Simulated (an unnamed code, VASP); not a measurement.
# GeCl2: VASP beside the unnamed code, part 2 of 2

Aim: how closely do two programs agree when they are given the same cell, functional and k mesh? The cell is generated by rule, not measured, and may not be a known phase. The cell is taken from a series of runs on this material, whose earlier steps may have relaxed, scaled, displaced or heated it; both programs get it as it stands.

VASP 6.6.1 and the unnamed code.

So far: The structure; VASP: relaxation of cell and atoms, r2SCAN.

The structure was built from a prototype and need not be the compound's stable phase.

## Step 3: unnamed code: relaxation of cell and atoms, r2SCAN

Level of this step: the unnamed code beside VASP: Kohn-Sham DFT, plane waves, r2SCAN (unnamed code).

The unnamed code runs on its default PAW (the set named soft_2) files.

The same cell, functional and mesh now go to the unnamed code, which takes its cutoff from its data sets.

input.yaml reads:

```yaml
crystal:
  lattice:
    - [3.8173347234, 0.0, 0.0]
    - [0.0, 6.8739078386, 0.0]
    - [0.0, 0.0, 6.6368506675]
  atoms:
    - { symbol: Ge, position: [0.0, 0.777110285, 0.9631048543] }
    - { symbol: Ge, position: [0.5, 0.222889715, 0.4631048543] }
    - { symbol: Cl, position: [0.0, 0.3687769091, 0.26687339] }
    - { symbol: Cl, position: [0.0, 0.0615707073, 0.7842525519] }
    - { symbol: Cl, position: [0.5, 0.6312230909, 0.76687339] }
    - { symbol: Cl, position: [0.5, 0.9384292927, 0.2842525519] }
kpoints:
  mp_grid: { grid: [6, 4, 4] }
hamiltonian:
  xc: r2scan
scf:
  occupations: { method: fixed }
output:
  forces: true
  stress: true
  eigenvalues: true
relax:
  adjacent_minimum: "off"
  f_tol: 0.001
  max_steps: 60
  cell: { stress_tol: 0.01 }
```

On the command line:

```
$ dft run input.yaml --threads 8 --pin off --max-ram 14336MiB --backend cpu --events-out ev --progress --plain --runs-dir out
```

Numbers of over 12 decimals in the logs are rounded to 6 here.

The program printed:

```text
Engine: dft, aarch64-unknown-linux-gnu
Pseudopotentials: kind: paw
Pseudopotential: Ge, paw, valence charge 14, recommended cutoff 500 eV (meta_gga), Ge.paw
Pseudopotential: Cl, paw, valence charge 7, recommended cutoff 500 eV (meta_gga), Cl.paw
Functional definition: r2SCAN
  parameter k0 = 0.174
  parameter k1 = 0.065
  parameter a1 = 4.9479
  exchange = r2scan_x(k0 = k0, k1 = k1, a1 = a1)
  correlation = r2scan_c
Crystal: 6 atoms, lattice volume = 174.151 Å³
Basis set: ecut = 500 eV, 4421 PW (Γ), exchange–correlation on 120×216×200 points (64 copies of the dense FFT grid, shifted against one another)
Bands: 34, of which v1, the nominal top of the filled ones, is band 28 counted from 1 (27 counted from 0)
Symmetry: 4 space group operations
Space group: Pmn21 (ITA 31), of the structure as read, at distance tolerance 5.6e-5 Å
k-points: 36 of 96 (time reversal used)
Non-local potential: Ge, projectors of the file, l = 0: 2, l = 1: 2, l = 2: 3, l = 3: 1
Non-local potential: Cl, projectors of the file, l = 0: 2, l = 1: 2, l = 2: 2
PAW form: soft (Blöchl's): semilocal exchange-correlation on the pseudo side does not see the compensation charge
PAW frozen core: Ge, regenerated for the run's functional (the file was generated under x = pbe(κ = 0.804, μ = 0.219515), c = pbe(β = 0.066725))
PAW frozen core: Cl, regenerated for the run's functional (the file was generated under x = pbe(κ = 0.804, μ = 0.219515), c = pbe(β = 0.066725))
PAW one-centre angular grid: Ge, 590 points (default); XC on 160 Gauss nodes
PAW one-centre angular grid: Cl, 302 points (default); XC on 160 Gauss nodes
Initial density: superposition of atomic densities (neutral atoms: chi_scale 0, normalization atom), corrected by the library's trained network
Initial wavefunctions: pseudopotential atomic-orbital guess
Functional: x = r2scan, c = r2scan; τ floored in thin density (d = 2e-4 eV/Å³)
SCF iter   1: F=—  HF=-12944.895519 eV  |F-HF|=—  |Δ(HF+E_count)|=         —  Δρ=5.27e-3  dr2=3.34e-2  dr2_τ=1.76e-2  ethr=1.77e-3  ⟨swp⟩=5.0  Hψ=4440  notcnv=0  defer=143
preconditioner: auto → Resta (q_TF=auto, 2.258 Å⁻¹)  ε∞=3.6  [insulator: Δε(μ)=2.635 eV  Ē_g=10.460 eV  n_scr=38 (ndim 8)  ℏωp=16.9 eV  f_vac=0.141  ε∞_Penn≈3.6]
SCF iter   2: F=—  HF=-12944.911439 eV  |F-HF|=—  |Δ(HF+E_count)|=   1.59e-2  Δρ=2.36e-3  dr2=7.73e-3  dr2_τ=2.18e-4  ethr=5.97e-5  ⟨swp⟩=2.0  Hψ=2593  notcnv=0  defer=144
SCF iter   3: F=—  HF=-12944.911114 eV  |F-HF|=—  |Δ(HF+E_count)|=   3.25e-4  Δρ=1.01e-3  dr2=1.27e-3  dr2_τ=2.34e-5  ethr=1.38e-5  ⟨swp⟩=2.6  Hψ=2023  notcnv=0  defer=144
SCF iter   4: F=—  HF=-12944.911284 eV  |F-HF|=—  |Δ(HF+E_count)|=   1.71e-4  Δρ=1.68e-4  dr2=5.10e-5  dr2_τ=3.88e-6  ethr=2.28e-6  ⟨swp⟩=2.0  Hψ=2244  notcnv=0  defer=144
SCF iter   5: F=—  HF=-12944.911334 eV  |F-HF|=—  |Δ(HF+E_count)|=   5.00e-5  Δρ=5.31e-5  dr2=6.85e-6  dr2_τ=3.62e-7  ethr=9.10e-8  ⟨swp⟩=2.0  Hψ=1668  notcnv=0  defer=63
SCF iter   6: F=—  HF=-12944.911340 eV  |F-HF|=—  |Δ(HF+E_count)|=   5.26e-6  Δρ=1.41e-5  dr2=5.99e-7  dr2_τ=4.74e-8  ethr=1.22e-8  ⟨swp⟩=2.0  Hψ=1789  notcnv=0  defer=64
SCF iter   7: F=-12944.911340 eV  HF=-12944.911340 eV  |F-HF|=2.27e-8  |Δ(HF+E_count)|=   3.74e-7  Δρ=3.95e-6  dr2=3.88e-8  dr2_τ=2.53e-9  ethr=1.79e-10  ⟨swp⟩=12.0  Hψ=5827  notcnv=0
SCF 1 converged in 7 iterations: F = -12944.911340 eV  dr2 = 3.88e-8
  greatest PAW one-centre occupation: 0.998 electrons in one spin orbital (limit 2), on the Ge atom at site 1 (counted from 0), in its partial waves of l = 2
relax step   1: F+E_penalty+E_count = -12944.91133993 eV  Δ(F+E_penalty+E_count) = +0.000e0 eV  max|allowed force component| = 1.321e-3 eV/Å  Δτ_max = 0.0000 Å  P = +0.010 GPa  Ω = 174.151 Å³  (7 SCF iters, dr2 threshold 1.00e-7 eV, accepted)
[...]
relax step   5: F+E_penalty+E_count = -12944.91131555 eV  Δ(F+E_penalty+E_count) = +4.439e-6 eV  max|allowed force component| = 4.345e-3 eV/Å  Δτ_max = 0.0013 Å  P = +0.010 GPa  Ω = 174.471 Å³  energy of the carried Pulay correction = -3.922e-5 eV  (6 SCF iters, dr2 threshold 2.60e-10 eV, rejected (line search))
[...]
relax step   6: F+E_penalty+E_count = -12944.91132068 eV  Δ(F+E_penalty+E_count) = -6.904e-7 eV  max|allowed force component| = 4.113e-4 eV/Å  Δτ_max = 0.0005 Å  P = -0.000 GPa  Ω = 174.459 Å³  energy of the carried Pulay correction = -3.777e-5 eV  (8 SCF iters, accepted)
[...]
relax step   7: F+E_penalty+E_count = -12944.91135822 eV  Δ(F+E_penalty+E_count) = -3.754e-5 eV  max|allowed force component| = 4.112e-4 eV/Å  Δτ_max = 0.0000 Å  P = -0.000 GPa  Ω = 174.459 Å³  stress off target by 3.01e-3 GPa  SCF on the basis re-selected at this cell (its energy is not comparable with the rows above)  (5 SCF iters)
basis re-selected at this cell: Δ(F+E_penalty+E_count) = -3.754e-5 eV, ΔP = +0.000 GPa vs the last step (what re-selecting the basis moved, of the pressure what is left beyond the Pulay correction that the steps carried, after the strain that the cell walked since its last selection, with what the two solves' SCF thresholds leave and, on support functions, any second-order correction that the steps lacked; it is no m [...]
SCF converged after 5 iterations
Free energy (F): -12944.911358 eV
Harris-Foulkes:  -12944.911358 eV  (|F-HF|=1.09e-11)
Internal energy: -12944.911358 eV  (E = F + TS)
E sigma→0 (E₀):  -12944.911358 eV
Fermi energy:    2.067524 eV
--- Per-component energies (eV) ---
  E_band       = -595.713328
  E_kinetic    = 855.927983
  E_local      = -7074.817564  (includes V_loc(G=0)·N_el)
  E_nonlocal   = 941.075497
  E_hartree    = 2960.377338
  E_xc         = -550.725520
  E_vxc        = -669.632390  (∫ρ·V_xc dr)
  E_paw        = -6719.759494  (= ΣΔE_a)
  E_vpaw       = -605.448299  (= ΣTr[D̂ρ^β])
  E_aug_tail   = 0.000177  (compensation charges beyond the density's cutoff)
  E_vtau       = 36.426553  (kinetic-family band-sum trace: ∫τ·v_τ [+ j·A + Jᵃ·Aᵃ] dr)
  E_ewald      = -3354.272616
  E_core_change = -2.717159  (= ΣΔE_core)
  E_smearing   = -0.000000  (= −TS)
  E_closure    = 0.000000  (closes the sum)
  Σ components = -12944.911358   (vs F -12944.911358, Δ=0.00e0)
--- Forces (eV/Å), atoms counted from 1 ---
  atom   1  Ge    -0.00000000     0.00029614    -0.00001777
  atom   2  Ge    -0.00000000    -0.00029614    -0.00001777
  atom   3  Cl    -0.00000000     0.00004992    -0.00030393
  atom   4  Cl     0.00000000    -0.00041122     0.00032309
  atom   5  Cl    -0.00000000    -0.00004992    -0.00030393
  atom   6  Cl     0.00000000     0.00041122     0.00032309
  max |Σ_I F_I| component: 2.77e-6 eV/Å
--- Stress (GPa, compression-positive) ---
       -0.003010      -0.000000       0.000000
       -0.000000      -0.000294      -0.000000
        0.000000      -0.000000       0.002501
  P = ⅓ Tr σ = -0.0003 GPa (-0.003 kbar)
--- Band table (eV; the first three rows and the last of 36) ---
  k-point 0: bands = [... 24 lower, 0.2992, 0.4330, 0.4770, 1.9885, 4.7283, 5.0343, 6.0888, 7.1036, ... 2 higher]
  k-point 1: bands = [... 24 lower, 0.2800, 0.3793, 0.7405, 1.6653, 4.9052, 5.2068, 6.2669, 6.9770, ... 2 higher]
  k-point 2: bands = [... 24 lower, 0.2685, 0.2685, 1.0883, 1.0883, 5.2465, 5.2465, 6.7047, 6.7047, ... 2 higher]
  k-point 35: bands = [... 24 lower, 0.0762, 0.0762, 0.7304, 0.7304, 6.0208, 6.0208, 6.6342, 6.6342, ... 2 higher]
--- Relaxed structure (6 steps of the walk, 5 accepted, 1 SCFs on fresh bases) ---
  F+E_penalty+E_count = -12944.91135822 eV   max|allowed force component| = 4.112e-4 eV/Å   (the final SCF, on the basis selected at the relaxed cell)
  cell:  # Å, volume = 174.4589 Å³
    - [3.817187, 0, 0]
    - [0, 6.878954, 6.890225116879974e-19]
    - [0, 6.652605219610243e-19, 6.643963]
  atoms:
    - { symbol: Ge, position: [0, 0.777173, 0.962942] }
    - { symbol: Ge, position: [0.5, 0.222827, 0.462942] }
    - { symbol: Cl, position: [0, 0.368635, 0.267021] }
    - { symbol: Cl, position: [0, 0.061296, 0.784268] }
    - { symbol: Cl, position: [0.5, 0.631365, 0.767021] }
    - { symbol: Cl, position: [0.5, 0.938704, 0.284268] }
```

Run time: 68 s. Hardware: 8 threads of Arm Neoverse N1, shared host; peak memory 1.1 GiB.

Reading the cycles: dr2 is the Hartree energy of the density residual (eV), the measure of convergence; HF is the Harris–Foulkes estimate of the energy, which meets the free energy F at convergence.

## Step 4: Comparison

Known differences besides the potentials themselves: VASP keeps PBE cores, the unnamed code makes them for the functional; fixed occupations in the unnamed code, narrow Gaussian smearing in VASP; the cutoff is 500 eV in the unnamed code and 550 eV in VASP; the unnamed code adds a Pulay correction to the stress that steers its cell, VASP none. Total energies have different zeros and are not compared.

Both answers:

```
                                         quantity  unnamed   VASP  difference
                                      volume (Å³)  174.46  173.89     +0.33 %
edge a after relaxation, in the typed setting (Å)   3.817   3.815     +0.06 %
edge b after relaxation, in the typed setting (Å)   6.879   6.871     +0.11 %
edge c after relaxation, in the typed setting (Å)   6.644   6.634     +0.15 %
```

## Step 5: Outcome

```
difference in volume (relaxation of cell and atoms, r2SCAN) : 0.33 %
```

In words: The difference in volume is 0.33 % (relaxation of cell and atoms, r2SCAN), within the 1.2 % picked in this series as the mark of a large difference, as far as the stopping tolerances let one tell. How closely two codes agree says nothing of how well the functional describes the real material.

[Lines on the potential files, build, host, timing and source positions are cut from VASP's logs without a mark.]

[Logs are printed without paths, hosts, clocks, repeated set-up lines and the standing remarks that a program may print on its own settings, such as how far it seeks lower states.]

[Hosts, paths, dates, database ids (printed as entryN), source tags and the programs' standing remarks are cut or masked in the printed files.]

[VASP runs that did not converge can be left out without a line of their own.]
